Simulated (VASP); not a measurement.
These are PBE GGA, VASP's PBE PAW potentials (set 64) (plane waves; VASP) values and carry that method's errors.

The input files of a VASP run:

**POSCAR**
```
CeO2
1
    0.0000000000     2.7627300000     2.7328950000
    2.7624840000     0.0000000000     2.7328950000
    2.7624840000     2.7627300000     0.0000000000
Ce O
1 2
Direct
  0.0000000000   0.0000000000   0.0000000000
  0.2500000000   0.2500000000   0.2500000000
  0.7356860000   0.7643140000   0.7643140000
```

**INCAR**
```
SYSTEM = CeO2
PREC = Accurate
ENCUT = 520
EDIFF = 1E-6
NELM = 100
ALGO = Normal
LREAL = .FALSE.
LASPH = .TRUE.
ISMEAR = 0
SIGMA = 0.05
GGA = PE
LMAXMIX = 6
LWAVE = .FALSE.
LCHARG = .FALSE.
ISIF = 2
```

KPOINTS:
```
Automatic mesh
0
Gamma
6 6 6
0 0 0
```

POTCAR, in this order: Ce_3 O (PBE.64 set). Program: vasp_std.

Output

**OSZICAR**
```
       N       E                     dE             d eps       ncg     rms          rms(c)
DAV:   1     0.157662346650E+03    0.15766E+03   -0.12602E+04  2040   0.145E+03
DAV:   2    -0.168673554124E+02   -0.17453E+03   -0.17278E+03  2621   0.330E+02
DAV:   3    -0.238712614447E+02   -0.70039E+01   -0.69430E+01  2923   0.696E+01
DAV:   4    -0.240135430849E+02   -0.14228E+00   -0.14225E+00  2734   0.820E+00
DAV:   5    -0.240161311229E+02   -0.25880E-02   -0.25880E-02  2960   0.849E-01    0.183E+01
DAV:   6    -0.216929203268E+02    0.23232E+01   -0.12490E+01  2040   0.264E+01    0.107E+01
DAV:   7    -0.216869217162E+02    0.59986E-02   -0.52255E-01  2725   0.619E+00    0.561E+00
DAV:   8    -0.216828406242E+02    0.40811E-02   -0.47722E-02  2562   0.228E+00    0.613E-01
DAV:   9    -0.216848055540E+02   -0.19649E-02   -0.15098E-02  2778   0.878E-01    0.210E-01
DAV:  10    -0.216854165787E+02   -0.61102E-03   -0.16567E-03  2278   0.404E-01    0.883E-02
DAV:  11    -0.216855545004E+02   -0.13792E-03   -0.49780E-04  2736   0.199E-01    0.270E-02
DAV:  12    -0.216855612994E+02   -0.67990E-05   -0.44387E-05  2544   0.644E-02    0.184E-02
DAV:  13    -0.216855630378E+02   -0.17383E-05   -0.21669E-05  2635   0.410E-02    0.533E-03
DAV:  14    -0.216855632401E+02   -0.20230E-06   -0.19199E-06  2123   0.129E-02
   1 F= -.21685563E+02 E0= -.21682284E+02  d E =-.655930E-02
```

File OUTCAR:
```
------------------------ aborting loop because EDIFF is reached ----------------------------------------
  FORCE on cell =-STRESS in cart. coord.  units (eV):
  Direction    XX          YY          ZZ          XY          YZ          ZX
  --------------------------------------------------------------------------------------
  Total        6.0624530      6.0950069      5.9314685      0.0000000      0.7187520      0.0000000
  in kB      232.8454794    234.0958038    227.8146527      0.0000000     27.6056832      0.0000000
  external PRESSURE =     231.5853120 kB  Pullay stress =       0.0000000 kB
  volume of cell :       41.71
      direct lattice vectors                 reciprocal lattice vectors
     0.000000000  2.762730000  2.732895000    -0.180996523  0.180980407  0.182956169
     2.762484000  0.000000000  2.732895000     0.180996523 -0.180980407  0.182956169
     2.762484000  2.762730000  0.000000000     0.180996523  0.180980407 -0.182956169
 POSITION                                       TOTAL-FORCE (eV/Angst)
 -----------------------------------------------------------------------------------
      0.00000      0.00000      0.00000         0.484777     -0.000000     -0.000000
      1.38124      1.38136      1.36645         0.186138      0.000000     -0.000000
      4.22281      4.14410      4.09934        -0.670915     -0.000000      0.000000
 -----------------------------------------------------------------------------------
    total drift:                               -0.000191     -0.000000     -0.000000
  FREE ENERGIE OF THE ION-ELECTRON SYSTEM (eV)
  ---------------------------------------------------
  free  energy   TOTEN  =       -21.6855632401 eV

  energy  without entropy=      -21.6790039426  energy(sigma->0) =      -21.68228359
```
(Selected blocks of OUTCAR.)

The potential Ce_3 is made for trivalent Ce and keeps one 4f electron frozen in the core. It is the wrong choice for CeO2, where Ce is tetravalent with an empty 4f shell: the oxygen 2p bands are left one electron short, and the empty 4f levels, which set the real gap, are missing. The energy, forces and pressure here are therefore not those of real CeO2.

The compound is CeO2 in the fluorite structure. The cell is slightly strained from cubic and was not relaxed at this level, and atoms are displaced from their ideal sites. The k-mesh is coarse (spacing up to 0.33 per Å, 2π included), so the numbers may not be converged in it. The run is one of a series of settings (POTCAR Ce_3 O (PBE.64 set) against the base run), some of them coarse on purpose. With this potential the electron count is odd and the run is not spin-polarised, which forces a metal; real CeO2 is an insulator.
